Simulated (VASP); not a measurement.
OSZICAR of a VASP run on PbI2 (1T layered):

**OSZICAR**
```
       N       E                     dE             d eps       ncg     rms          rms(c)
DAV:   1    -0.469112498181E+04   -0.46911E+04   -0.11203E+04   152   0.114E+03
DAV:   2    -0.489217095343E+04   -0.20105E+03   -0.19446E+03   180   0.299E+02
DAV:   3    -0.491005551770E+04   -0.17885E+02   -0.17774E+02   174   0.101E+02
DAV:   4    -0.491074909960E+04   -0.69358E+00   -0.69266E+00   194   0.261E+01
DAV:   5    -0.104457580442E+02    0.49003E+04   -0.16657E+01   182   0.502E+01    0.658E+00
DAV:   6    -0.102013296021E+02    0.24443E+00   -0.15027E+00   150   0.897E+00    0.462E+00
DAV:   7    -0.102124841272E+02   -0.11155E-01   -0.45230E-01   196   0.325E+00    0.389E+00
DAV:   8    -0.102191707217E+02   -0.66866E-02   -0.29558E-02   154   0.938E-01    0.238E+00
DAV:   9    -0.102171736936E+02    0.19970E-02   -0.28221E-03   150   0.427E-01    0.138E+00
DAV:  10    -0.102167938507E+02    0.37984E-03   -0.19484E-03   146   0.262E-01    0.721E-01
DAV:  11    -0.102168712109E+02   -0.77360E-04   -0.47783E-04   152   0.138E-01    0.368E-01
DAV:  12    -0.102169317169E+02   -0.60506E-04   -0.10663E-04   156   0.766E-02    0.199E-01
DAV:  13    -0.102169741184E+02   -0.42401E-04   -0.46495E-05   148   0.519E-02    0.111E-01
DAV:  14    -0.102170009560E+02   -0.26838E-04   -0.18086E-05   148   0.333E-02    0.629E-02
DAV:  15    -0.102170155561E+02   -0.14600E-04   -0.64191E-06   144   0.208E-02    0.360E-02
DAV:  16    -0.102170229392E+02   -0.73831E-05   -0.25852E-06   140   0.132E-02    0.207E-02
DAV:  17    -0.102170265638E+02   -0.36246E-05   -0.11285E-06   114   0.863E-03    0.122E-02
DAV:  18    -0.102170283063E+02   -0.17425E-05   -0.61153E-07   112   0.606E-03    0.750E-03
DAV:  19    -0.102170291189E+02   -0.81256E-06   -0.26229E-07    78   0.400E-03
   1 F= -.10217029E+02 E0= -.10217029E+02  d E =-.421762E-15
```

Which electronic solver shows in the log?

It is blocked Davidson (ALGO = Normal, or the opening steps of other solvers). The INCAR had ALGO = Normal.

Can the final energy be trusted as converged?

Self-consistency was reached. It stopped with EDIFF = 1E-6, NELM = 100 (HSE06 screened hybrid, plane waves, VASP's PBE PAW potentials (set 64)).

The compound is PbI2 in the 1T layered structure. The cell was not relaxed at this level. The k-mesh is coarse (spacing up to 0.78 per Å, 2π included), so the numbers may not be converged in it.
